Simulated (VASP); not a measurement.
Data:

```yaml
crystal:
  lattice:
    - [0.00000, 2.85484, 2.85484]
    - [2.85484, 0.00000, 2.85484]
    - [2.85484, 2.85484, 0.00000]
  atoms:
    - { symbol: Li, position: [0.25000, 0.25000, 0.25000] }
    - { symbol: Li, position: [0.75000, 0.75000, 0.75000] }
    - { symbol: S, position: [0.00000, 0.00000, 0.00000] }
```

Calculation: PBE GGA, VASP's PBE PAW potentials (set 64) (plane waves; VASP). Run with 600 eV cut-off, 6×6×6 Γ-centred mesh, Gaussian smearing of 0.050 eV, potentials Li_sv S.

Each row applies one change to this cell, which was relaxed at other settings and keeps the small stress of the first row; at a fixed cut-off the stress holds a Pulay part, so it need not integrate to ΔE exactly. Stress is in GPa, positive when the cell is compressed; gaps are those on the k-mesh, and 0.00 means metallic.

```csv
change,ΔE (meV/atom),σxx,σyy,σzz,"largest shear component, with its sign (GPa)",largest force (eV/Å),gap (eV)
none,0.0,-0.21,-0.21,-0.21,0.00,0.000,3.39
biaxial strain of -3.0 % in the xz plane,9.1,3.25,1.14,3.25,0.00,0.000,3.27
uniaxial strain of +3.0 % along y,3.8,-0.69,-2.61,-0.69,0.00,0.000,3.34
atom 3 (S) moved by -0.075 Å along z,3.4,-0.07,-0.07,-0.16,0.00,0.271,3.38
biaxial strain of -0.5 % in the xz plane,0.2,0.32,-0.01,0.32,0.00,0.000,3.37
uniaxial strain of +2.0 % along y,1.7,-0.54,-1.83,-0.54,0.00,0.000,3.36
uniaxial strain of -2.0 % along x,1.5,1.51,0.20,0.20,0.00,0.000,3.28
uniaxial strain of +0.5 % along y,0.1,-0.29,-0.62,-0.29,0.00,0.000,3.38
uniaxial strain of +0.5 % along x,0.1,-0.62,-0.30,-0.30,0.00,0.000,3.38
```

Failed runs are left out, and for metals the shear rows, which the mesh's noise covers.

The compound is Li2S in the antifluorite structure.
